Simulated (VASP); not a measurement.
# CdSe in VASP: single point with PBEsol

Aim: the single point of CdSe with PBEsol.

All numbers are computed with VASP 6.6.1; they aren't measurements. Logs are shortened: lines on timing, memory, paths and dates and some standing lists are left out, and cuts for length are marked.

## Step 1: The cell of the first run

The cell holds a slab with vacuum, 4 atoms: a = 4.300 Å, b = 4.300 Å, c = 22.374 Å, α = 90.00°, β = 90.00°, γ = 120.00°.

## Step 2: Single point, PBEsol

Contents of INCAR:

```
SYSTEM = CdSe
PREC = Accurate
ENCUT = 520
EDIFF = 1E-6
ISMEAR = -1
SIGMA = 0.03
LREAL = .False.
LASPH = .True.
NELM = 100
ALGO = Normal
ISIF = 2
LWAVE = .False.
LCHARG = .False.
LDIPOL = .True.
IDIPOL = 3
DIPOL = 0.5 0.5 0.500
GGA = PS
NBANDS = 26
```

Contents of KPOINTS:

```
regular mesh
0
Gamma
  12 12 1
  0 0 0
```

Contents of POSCAR:

```
CdSe
1.0
    4.3000000022      0.0000000000      0.0000000000
   -2.1500000011      3.7239092381      0.0000000000
    0.0000000000      0.0000000000     22.3742400000
Se Cd
2 2
Direct
    0.6666666667      0.3333333333      0.4182613523
    0.3333333333      0.6666666667      0.5817307128
    0.3333333333      0.6666666667      0.4540710615
    0.6666666667      0.3333333333      0.5459368734
```

Potentials or basis: VASP PAW PBE potentials, release 64 (Se, Cd).

Launch:

```sh
> cat potpaw_PBE.64/Se/POTCAR potpaw_PBE.64/Cd/POTCAR > POTCAR
> mpirun -np 1 vasp_std > vasp.out
```

OUTCAR:

```text
SYSTEM = CdSe
   PREC = Accurate
   ENCUT = 520
   EDIFF = 1E-6
   ISMEAR = -1
   LREAL = .False.
   LASPH = .True.
   NELM = 100
   ISIF = 2
   GGA = PS

 ion  position               nearest neighbor table
   1  0.667  0.333  0.418-   3 2.61   3 2.61   3 2.61   4 2.86
   2  0.333  0.667  0.582-   4 2.61   4 2.61   4 2.61   3 2.86
   3  0.333  0.667  0.454-   1 2.61   1 2.61   1 2.61   2 2.86   4 3.22   4 3.22   4 3.22
   4  0.667  0.333  0.546-   2 2.61   2 2.61   2 2.61   1 2.86   3 3.22   3 3.22   3 3.22

  LATTYP: Found a hexagonal cell.
 ALAT       =     4.3000000022
 C/A-ratio  =     5.2033116252

  Lattice vectors:

 A1 = (   4.3000000022,   0.0000000000,   0.0000000000)
 A2 = (  -2.1500000011,   3.7239092381,   0.0000000000)
 A3 = (   0.0000000000,   0.0000000000,  22.3742400000)

Analysis of symmetry for initial positions (statically):
=====================================================================
 Subroutine PRICEL returns:
 Original cell was already a primitive cell.

 Routine SETGRP: Setting up the symmetry group for a
 hexagonal supercell.

 Subroutine GETGRP returns: Found  6 space group operations
 (whereof  6 operations were pure point group operations)
 out of a pool of 24 trial point group operations.

The static configuration has the point symmetry C_3v.

Analysis of symmetry for dynamics (positions and initial velocities):
=====================================================================
 Subroutine PRICEL returns:
 Original cell was already a primitive cell.

 Routine SETGRP: Setting up the symmetry group for a
 hexagonal supercell.

 Subroutine GETGRP returns: Found  6 space group operations
 (whereof  6 operations were pure point group operations)
 out of a pool of 24 trial point group operations.

The dynamic configuration has the point symmetry C_3v.

 Subroutine INISYM returns: Found  6 space group operations
 (whereof  6 operations are pure point group operations),
 and found     1 'primitive' translations

----------------------------------------------------------------------------------------

                                     Primitive cell

  volume of cell :     358.2744

  direct lattice vectors                    reciprocal lattice vectors
     4.300000002  0.000000000  0.000000000     0.232558139  0.134267504  0.000000000
    -2.150000001  3.723909238  0.000000000     0.000000000  0.268535009  0.000000000
     0.000000000  0.000000000 22.374240000     0.000000000  0.000000000  0.044694256

[... 86 lines left out ...]
   NFREE  =      0    steps in history (QN), initial steepest desc. (CG)
   ISIF   =      2    stress and relaxation
   ISYM   =      2    0-nonsym 1-usesym 2-fastsym
   POTIM  = 0.5000    time-step for ionic-motion
   TEBEG  =    0.0;   TEEND  =   0.0 temperature during run
   PSTRESS=    0.0 pullay stress
   NELECT =      36.0000    total number of electrons
   NUPDOWN=      -1.0000    fix difference up-down
   EMIN   =  10.00;   EMAX   =-10.00  energy-range for DOS
   EFERMI =   0.00;   METHOD = LEGACY
   ISMEAR =    -1;   SIGMA  =   0.03  broadening in eV -4-tet -1-fermi 0-gaus
   EFERMI_NEDOS =   21; number of points for ismear=-14 and -15
   IALGO  =     38    algorithm
   IMIX   =      4    mixing-type and parameters
     AMIX     =   0.40;   BMIX     =  1.00
     AMIX_MAG =   1.60;   BMIX_MAG =  1.00
  volume/ion in A,a.u.               =      89.57       604.44
  Fermi-wavevector in a.u.,A,eV,Ry     =   0.761092  1.438255  7.881321  0.579261
  Thomas-Fermi vector in A             =   1.860255
   LORBIT       =      0    0 simple, 1 ext, 2 COOP (PROOUT), +10 PAW based schemes
   GGA     = PS    functional components
   LHFCALC =     F    Hartree Fock is set to
   AEXX    =    0.0000 exact exchange contribution
   IVDW    =     0    specifies the selected vdW correction
   LEPSILON=     F    determine dielectric tensor
   LRPA    =     F    only Hartree local field effects (RPA)
 non-spin polarized calculation
  energy-cutoff  :      520.00
  volume of cell :      358.27
 maximum number of plane-waves:      9698
 NGX is ok and might be reduce to    32
   NGX = 15   NGY = 15   NGZ = 83

 number of electron      35.9999997 magnetization

 dipolmoment           0.000000      0.000000     -0.000088 electrons x Angstroem

 Free energy of the ion-electron system (eV)
  ---------------------------------------------------
  ext. energy  EPLUGINS =         0.00000000
  ---------------------------------------------------
  free energy    TOTEN  =       -11.83627613 eV

  energy without entropy =      -11.83627613  energy(sigma->0) =      -11.83627613

 E-fermi :  -3.1642     XC(G=0):  -3.1929

 val. band max:       -3.8109396033   @ k =   0.0000   0.0000   0.0000
 cond. band min:      -2.2018317192   @ k =   0.0000   0.0000   0.0000
 fundamental gap:      1.6091078841
 Fermi energy:        -3.1642442836

 k-point     1 :       0.0000    0.0000    0.0000
  band No.  band energies     occupation
      1     -16.2828      2.00000
      2     -16.0307      2.00000
      3     -11.9145      2.00000
      4     -11.9145      2.00000
      5     -11.7936      2.00000
      6     -11.7936      2.00000
[... 540 lines left out ...]
     25       3.9876      0.00000
     26       4.5954      0.00000

------------------------ aborting loop because EDIFF is reached ----------------------------------------

 vacuum level on the upper side and lower side of the slab       (xc-potential included)        -0.149        -0.148

  FORCE on cell =-STRESS in cart. coord.  units (eV):
  Direction    XX          YY          ZZ          XY          YZ          ZX
  --------------------------------------------------------------------------------------
  -------------------------------------------------------------------------------------
  Total        1.3604623      1.3604623      0.2094906      0.0000000      0.0000000      0.0000000
  in kB        6.0838886      6.0838886      0.9368268      0.0000000      0.0000000      0.0000000
  external PRESSURE =       4.3682014 kB  Pullay stress =       0.0000000 kB

 VOLUME and BASIS-vectors are now :
 -----------------------------------------------------------------------------
  energy-cutoff  :      520.00
  volume of cell :      358.27
      direct lattice vectors                 reciprocal lattice vectors
     4.300000002  0.000000000  0.000000000     0.232558139  0.134267504  0.000000000
    -2.150000001  3.723909238  0.000000000     0.000000000  0.268535009  0.000000000
     0.000000000  0.000000000 22.374240000     0.000000000  0.000000000  0.044694256

 POSITION                                       TOTAL-FORCE (eV/Angst)
 -----------------------------------------------------------------------------------
      2.15000      1.24130      9.35828         0.000000     -0.000000     -0.059741
     -0.00000      2.48261     13.01578         0.000000      0.000000      0.061418
     -0.00000      2.48261     10.15949        -0.000000      0.000000      0.003566
      2.15000      1.24130     12.21492        -0.000000     -0.000000     -0.005244
 -----------------------------------------------------------------------------------
    total drift:                               -0.000000      0.000000     -0.000003

  FREE ENERGIE OF THE ION-ELECTRON SYSTEM (eV)
  ---------------------------------------------------
  free  energy   TOTEN  =       -11.8362761286 eV

  energy  without entropy=      -11.8362761286  energy(sigma->0) =      -11.83627613

 vacuum level on the upper side and lower side of the slab         1.935         1.935
```

OSZICAR:

```text
N       E                     dE             d eps       ncg     rms          rms(c)
DAV:   1     0.263917942446E+03    0.26392E+03   -0.13281E+04   988   0.104E+03
DAV:   2     0.104942168263E+02   -0.25342E+03   -0.24333E+03  1202   0.253E+02
DAV:   3    -0.121823361233E+02   -0.22677E+02   -0.22513E+02  1156   0.777E+01
DAV:   4    -0.126702700390E+02   -0.48793E+00   -0.48692E+00  1262   0.111E+01
[... 10 lines left out ...]
DAV:  15    -0.118362535740E+02   -0.16365E-04   -0.90390E-07   936   0.388E-03    0.392E-03
DAV:  16    -0.118362672723E+02   -0.13698E-04   -0.86633E-07   928   0.373E-03    0.163E-03
DAV:  17    -0.118362742527E+02   -0.69804E-05   -0.18583E-07   936   0.256E-03    0.169E-03
DAV:  18    -0.118362757361E+02   -0.14834E-05   -0.39193E-08   952   0.209E-03    0.975E-04
DAV:  19    -0.118362761286E+02   -0.39251E-06   -0.89509E-09   904   0.521E-04
   1 F= -.11836276E+02 E0= -.11836276E+02  d E =-.111191E-10
```

Run time: 4.6 min. Hardware: 1 thread of Intel Xeon Platinum 8488C (Sapphire Rapids), shared host; peak memory 0.51 GiB.

What came out:

```
Free energy            : -11.8363 eV
Largest force          : 0.061 eV/Å
Band gap on the k mesh : 1.61 eV
```

Forces on the atoms (eV/Å):
```
Se   0.000  0.000 -0.060
Se   0.000  0.000  0.061
Cd   0.000  0.000  0.004
Cd   0.000  0.000 -0.005
```

Caveat: the PAW data sets were made with another functional, which shifts forces and pressure a little.
